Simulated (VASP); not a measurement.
All values below come from PBE GGA, VASP's PBE PAW potentials (set 64) (plane waves; VASP).

VASP ran on this input.

**POSCAR**
```
SnS2
1
    1.8498950655    -3.2041125291    -0.0138742130
    1.8498950655     3.2041125291    -0.0138742130
   -0.0510310806     0.0000000000     6.8041440780
Sn S
1 2
Direct
  0.0000000000   0.0000000000   0.0000000000
  0.3333330000   0.6666670000   0.2173677671
  0.6666670000   0.3333330000   0.7826322329
```

**INCAR**
```
! general
SYSTEM  = SnS2
PREC    = Accurate
ENCUT   = 480
LREAL   = .FALSE.
LASPH   = .TRUE.

! electronic loop
EDIFF   = 1E-7
NELM    = 100
ALGO    = Normal
LMAXMIX = 4

! smearing
ISMEAR  = 0
SIGMA   = 0.05

! functional
GGA     = PE

! ions
IBRION  = 2
NSW     = 30
ISIF    = 2
EDIFFG  = -0.01

! output
LWAVE   = .FALSE.
LCHARG  = .FALSE.
```

File KPOINTS:
```
Automatic mesh
0
Gamma
8 8 4
0 0 0
```

POTCAR, in this order: Sn_d S (PBE.64 set). Program: vasp_std.

The resulting files:

OUTCAR:
```
 ion  position               nearest neighbor table
   1  0.000  0.000  0.000-   2 2.58   3 2.58   3 2.60   2 2.60   3 2.61   2 2.61
   2  0.333  0.667  0.217-   1 2.58   1 2.60   1 2.61
   3  0.667  0.333  0.783-   1 2.58   1 2.60   1 2.61
  LATTYP: Found a base centered monoclinic cell.
 ALAT       =     3.6998941861
 B/A-ratio  =     1.7320022508
 C/A-ratio  =     1.8390621730
 COS(beta)  =    -0.0149991563
 Subroutine PRICEL returns:
 Original cell was already a primitive cell.
 Subroutine GETGRP returns: Found  2 space group operations
The static configuration has the point symmetry S_2 .
The dynamic configuration has the point symmetry S_2 .
 Subroutine INISYM returns: Found  2 space group operations
 Subroutine IBZKPT returns following result:
 Found    132 irreducible k-points:

 Following reciprocal coordinates:
            Coordinates               Weight
  0.000000  0.000000  0.000000      1.000000
  0.125000 -0.000000  0.000000      2.000000
  0.000000 -0.125000  0.000000      2.000000
  0.250000 -0.000000  0.000000      2.000000
  0.000000 -0.250000  0.000000      2.000000
  0.375000 -0.000000  0.000000      2.000000
  0.000000 -0.375000  0.000000      2.000000
  0.500000 -0.000000  0.000000      1.000000
 -0.000000  0.500000  0.000000      1.000000
  0.125000  0.125000  0.000000      2.000000
  0.250000  0.125000 -0.000000      2.000000
 -0.125000 -0.250000  0.000000      2.000000
  0.375000  0.125000  0.000000      2.000000
 -0.125000 -0.375000  0.000000      2.000000
  0.500000  0.125000 -0.000000      2.000000
 -0.125000  0.500000  0.000000      2.000000
 -0.375000  0.125000  0.000000      2.000000
 -0.125000  0.375000  0.000000      2.000000
 -0.250000  0.125000  0.000000      2.000000
 -0.125000  0.250000  0.000000      2.000000
...
```

OSZICAR:
```
       N       E                     dE             d eps       ncg     rms          rms(c)
DAV:   1     0.196877531632E+03    0.19688E+03   -0.12119E+04  4529   0.162E+03
DAV:   2     0.868995457706E+01   -0.18819E+03   -0.18455E+03  4963   0.384E+02
DAV:   3    -0.130732186611E+02   -0.21763E+02   -0.21354E+02  5794   0.125E+02
DAV:   4    -0.137190824475E+02   -0.64586E+00   -0.64532E+00  5866   0.232E+01
DAV:   5    -0.137381530909E+02   -0.19071E-01   -0.19069E-01  7187   0.385E+00    0.814E+00
DAV:   6    -0.132431314754E+02    0.49502E+00   -0.12477E+00  6767   0.124E+01    0.598E+00
DAV:   7    -0.132208311517E+02    0.22300E-01   -0.29813E-01  6072   0.378E+00    0.192E+00
DAV:   8    -0.132200845191E+02    0.74663E-03   -0.28576E-02  6047   0.181E+00    0.616E-01
DAV:   9    -0.132205624404E+02   -0.47792E-03   -0.25260E-03  6018   0.433E-01    0.143E-01
DAV:  10    -0.132205649146E+02   -0.24741E-05   -0.32202E-04  6759   0.154E-01    0.774E-02
DAV:  11    -0.132206246416E+02   -0.59727E-04   -0.92063E-05  5375   0.637E-02    0.234E-02
DAV:  12    -0.132206238977E+02    0.74390E-06   -0.37707E-06  6773   0.150E-02    0.164E-02
DAV:  13    -0.132206262103E+02   -0.23126E-05   -0.48706E-06  5121   0.165E-02    0.521E-03
DAV:  14    -0.132206261901E+02    0.20175E-07   -0.24392E-07  6587   0.334E-03
   1 F= -.13220626E+02 E0= -.13220626E+02  d E =-.132206E+02
       N       E                     dE             d eps       ncg     rms          rms(c)
DAV:   1    -0.132211646572E+02   -0.53845E-03   -0.41580E-02  4535   0.912E-01    0.840E-02
DAV:   2    -0.132213427643E+02   -0.17811E-03   -0.19286E-03  6248   0.281E-01    0.248E-02
DAV:   3    -0.132213336097E+02    0.91546E-05   -0.29036E-05  5527   0.398E-02    0.179E-02
DAV:   4    -0.132213302415E+02    0.33683E-05   -0.17302E-05  5767   0.269E-02    0.648E-03
DAV:   5    -0.132213304886E+02   -0.24710E-06   -0.22672E-06  5483   0.111E-02    0.423E-03
DAV:   6    -0.132213305093E+02   -0.20794E-07   -0.18283E-07  4209   0.294E-03
   2 F= -.13221331E+02 E0= -.13221331E+02  d E =-.704319E-03
       N       E                     dE             d eps       ncg     rms          rms(c)
DAV:   1    -0.132210172639E+02    0.31322E-03   -0.37453E-01  4491   0.274E+00    0.254E-01
DAV:   2    -0.132226226531E+02   -0.16054E-02   -0.17382E-02  6208   0.843E-01    0.757E-02
DAV:   3    -0.132225408996E+02    0.81754E-04   -0.26173E-04  5512   0.120E-01    0.547E-02
DAV:   4    -0.132225102393E+02    0.30660E-04   -0.15721E-04  5800   0.813E-02    0.198E-02
DAV:   5    -0.132225125488E+02   -0.23094E-05   -0.20786E-05  5424   0.337E-02    0.127E-02
DAV:   6    -0.132225127073E+02   -0.15858E-06   -0.16409E-06  6337   0.871E-03    0.792E-03
DAV:   7    -0.132225125600E+02    0.14737E-06   -0.68575E-07  5541   0.608E-03    0.297E-03
DAV:   8    -0.132225125675E+02   -0.75825E-08   -0.82853E-08  3082   0.202E-03
   3 F= -.13222513E+02 E0= -.13222513E+02  d E =-.188638E-02
       N       E                     dE             d eps       ncg     rms          rms(c)
DAV:   1    -0.132224226470E+02    0.89913E-04   -0.42974E-02  4492   0.926E-01    0.843E-02
DAV:   2    -0.132226066712E+02   -0.18402E-03   -0.19890E-03  6198   0.286E-01    0.258E-02
DAV:   3    -0.132225973586E+02    0.93126E-05   -0.30359E-05  5512   0.408E-02    0.186E-02
DAV:   4    -0.132225938015E+02    0.35571E-05   -0.18336E-05  5801   0.279E-02    0.679E-03
DAV:   5    -0.132225940845E+02   -0.28302E-06   -0.24598E-06  5428   0.115E-02    0.429E-03
DAV:   6    -0.132225941073E+02   -0.22792E-07   -0.20723E-07  4340   0.312E-03
   4 F= -.13222594E+02 E0= -.13222594E+02  d E =-.196792E-02
```

OUTCAR:
```
------------------------ aborting loop because EDIFF is reached ----------------------------------------
  FORCE on cell =-STRESS in cart. coord.  units (eV):
  Direction    XX          YY          ZZ          XY          YZ          ZX
  --------------------------------------------------------------------------------------
  Total        0.0139258      0.0150469      0.0137782     -0.0008094     -0.0006502      0.0061006
  in kB        0.2766294      0.2988976      0.2736963     -0.0160788     -0.0129150      0.1211844
  external PRESSURE =       0.2830744 kB  Pullay stress =       0.0000000 kB
  volume of cell :       80.66
      direct lattice vectors                 reciprocal lattice vectors
     1.849895065 -3.204112529 -0.013874213     0.270300806 -0.156049451  0.002027256
     1.849895065  3.204112529 -0.013874213     0.270300806  0.156049451  0.002027256
    -0.051031081  0.000000000  6.804144078     0.001102331  0.000000000  0.146977525
  FREE ENERGIE OF THE ION-ELECTRON SYSTEM (eV)
  ---------------------------------------------------
  free  energy   TOTEN  =       -13.2225941073 eV

  energy  without entropy=      -13.2225941073  energy(sigma->0) =      -13.22259411

 reached required accuracy - stopping structural energy minimisation
```
(Selected blocks of OUTCAR.)

File CONTCAR:
```
SnS2
   1.00000000000000
     1.8498950654999999   -3.2041125291000001   -0.0138742130000000
     1.8498950654999999    3.2041125291000001   -0.0138742130000000
    -0.0510310806000000    0.0000000000000000    6.8041440780000002
  Sn              S
     1     2
Direct
     1.0000000000000000    1.0000000000000000    1.0000000000000000
     0.3391990456250601    0.6725550086605653    0.2172353391373590
     0.6608009543749399    0.3274449913394347    0.7827646608626410
```

Without a dispersion term in the relaxation, distances and binding between the weakly bound layers, chains or molecules are unreliable, and so is what depends on them.

The compound is SnS2 in the 1T layered structure. This cell was strained or had an atom moved on purpose. Symmetry was kept, so distortions that lower it aren't found.
